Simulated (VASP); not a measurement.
# What a higher cutoff ENCUT (eV) costs: dipole of a molecule

VASP 6.6.1. In each row only this setting changes. Both runs of a row used the same kind of processor and as many cores (4) on a shared host; rows can differ in both.

| Material | Functional | Atoms | Cutoff ENCUT (eV), loosest | Time (s) | Cutoff ENCUT (eV), tightest | Time (s) | Ratio |
|---|---|---|---|---|---|---|---|
| GeSe (molecule in box) | PBE | 2 | 310 | 12 | 550 | 26 | 2.1 |
| SiH₂Cl₂ (molecule in box) | PBE | 5 | 210 | 10 | 470 | 30 | 3.0 |
| SiI₂F₂ (molecule in box) | PBE | 5 | 320 | 11 | 725 | 36 | 3.4 |
| H₂O (molecule in box) | HSE06 | 3 | 400 | 22 | 725 | 40 | 1.8 |
| KF (molecule in box) | PBE | 2 | 400 | 20 | 725 | 54 | 2.6 |
| SiICl₃ (molecule in box) | HSE06 | 5 | 210 | 23 | 470 | ? | ? |
| CsI (molecule in box) | B3LYP | 2 | 220 | 47 | 400 | 74 | 1.6 |
| CH₂IBr (molecule in box) | B3LYP | 5 | 400 | 127 | 725 | 162 | 1.3 |
| TlBr (molecule in box) | r2SCAN | 2 | 240 | 85 | 420 | 194 | 2.3 |

About how long would the open run take?

It took 69 s, 3.0 times the time of the loosest run.

The tightest run takes 1.3 to 3.4 times as long as the loosest, 2.3 times in the median. These times include fixed costs, such as the start and steps that the setting doesn't touch.

Hardware used for the timed run behind this: 4 MPI ranks of Intel Xeon Platinum 8259CL (Skylake/Cascade Lake). The machine was shared with other jobs.
